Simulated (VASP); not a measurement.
The input files of a VASP run:

KPOINTS:
```
Automatic mesh
0
Gamma
10 10 8
0 0 0
```

**INCAR**
```
SYSTEM = CuAu
PREC = Accurate
ENCUT = 400
EDIFF = 1E-6
NELM = 100
ALGO = Normal
LREAL = .FALSE.
LASPH = .TRUE.
ISMEAR = 1
SIGMA = 0.1
GGA = PE
LMAXMIX = 6
LWAVE = .FALSE.
LCHARG = .FALSE.
ISIF = 2
IBRION = 2
NSW = 40
EDIFFG = 0.01
```

### POSCAR
```
CuAu
1
    2.8000000000     0.0000000000     0.0000000000
    0.0000000000     2.8000000000     0.0000000000
    0.0000000000     0.0000000000     3.6700000000
Cu Au
1 1
Direct
  0.0428571429   0.0178571429   0.0000000000
  0.5000000000   0.5000000000   0.5000000000
```

POTCAR, in this order: Cu Au (PBE.64 set). Program: vasp_std.

**Question.** One choice in this input is risky. Which, and does it do harm here?

**Answer.** The risk: EDIFFG is positive. Here it does no harm: the run (PBE GGA, plane waves, VASP's PBE PAW potentials (set 64)) converges to the same energy and pressure as with the safe setting.
### OSZICAR
```
       N       E                     dE             d eps       ncg     rms          rms(c)
DAV:   1     0.114785227305E+03    0.11479E+03   -0.96163E+03  8055   0.176E+03
DAV:   2    -0.435014608462E+01   -0.11914E+03   -0.11362E+03  8010   0.301E+02
DAV:   3    -0.793904822282E+01   -0.35889E+01   -0.35544E+01  9795   0.629E+01
DAV:   4    -0.797688727247E+01   -0.37839E-01   -0.37831E-01  8787   0.549E+00
DAV:   5    -0.797813616326E+01   -0.12489E-02   -0.12489E-02 11889   0.110E+00    0.118E+01
DAV:   6    -0.738086330473E+01    0.59727E+00   -0.76157E+00  7907   0.804E+01    0.547E+00
DAV:   7    -0.708685846634E+01    0.29400E+00   -0.29975E+00  9497   0.862E+01    0.616E+00
DAV:   8    -0.700937449880E+01    0.77484E-01   -0.28575E-01  9856   0.157E+01    0.295E+00
DAV:   9    -0.700173871458E+01    0.76358E-02   -0.25724E-02 12156   0.392E+00    0.186E-01
DAV:  10    -0.700131948224E+01    0.41923E-03   -0.38431E-03 10167   0.805E-01    0.113E-01
DAV:  11    -0.700130589139E+01    0.13591E-04   -0.14292E-04 11073   0.166E-01    0.375E-02
DAV:  12    -0.700130090024E+01    0.49911E-05   -0.55910E-06 10046   0.783E-02    0.400E-03
DAV:  13    -0.700130077996E+01    0.12028E-06   -0.79122E-07  5128   0.262E-02
   1 F= -.70013008E+01 E0= -.70010782E+01  d E =-.700130E+01
       N       E                     dE             d eps       ncg     rms          rms(c)
DAV:   1    -0.701022205182E+01   -0.89212E-02   -0.67206E+00  7807   0.193E+01    0.164E-01
DAV:   2    -0.702150518688E+01   -0.11283E-01   -0.11565E-01 12179   0.485E+00    0.239E-01
DAV:   3    -0.702094684048E+01    0.55835E-03   -0.11023E-03 10348   0.108E+00    0.148E-01
DAV:   4    -0.702084627581E+01    0.10056E-03   -0.54502E-05  9664   0.668E-02    0.135E-01
DAV:   5    -0.702042794544E+01    0.41833E-03   -0.16140E-03 11741   0.641E-01    0.169E-02
DAV:   6    -0.702042803775E+01   -0.92313E-07   -0.29587E-05 11685   0.109E-01    0.129E-02
DAV:   7    -0.702042466583E+01    0.33719E-05   -0.12293E-05 11698   0.894E-02    0.276E-03
DAV:   8    -0.702042465705E+01    0.87794E-08   -0.25651E-07  4642   0.137E-02
   2 F= -.70204247E+01 E0= -.70202082E+01  d E =-.191239E-01
       N       E                     dE             d eps       ncg     rms          rms(c)
DAV:   1    -0.700044219005E+01    0.19982E-01   -0.19969E+01  7835   0.342E+01    0.286E-01
DAV:   2    -0.703620347051E+01   -0.35761E-01   -0.36469E-01 12211   0.775E+00    0.379E-01
DAV:   3    -0.703471770003E+01    0.14858E-02   -0.29897E-03 10661   0.175E+00    0.241E-01
DAV:   4    -0.703445728713E+01    0.26041E-03   -0.13892E-04  9228   0.107E-01    0.222E-01
DAV:   5    -0.703326240300E+01    0.11949E-02   -0.44769E-03 11686   0.945E-01    0.278E-02
DAV:   6    -0.703325959397E+01    0.28090E-05   -0.74240E-05 11413   0.169E-01    0.187E-02
DAV:   7    -0.703325316829E+01    0.64257E-05   -0.28935E-05 11833   0.130E-01    0.426E-03
DAV:   8    -0.703325324866E+01   -0.80365E-07   -0.80535E-07  4782   0.292E-02
   3 F= -.70332532E+01 E0= -.70330449E+01  d E =-.319525E-01
```

The compound is CuAu in the L1_0 structure. In the starting cell atoms are displaced from their ideal sites.
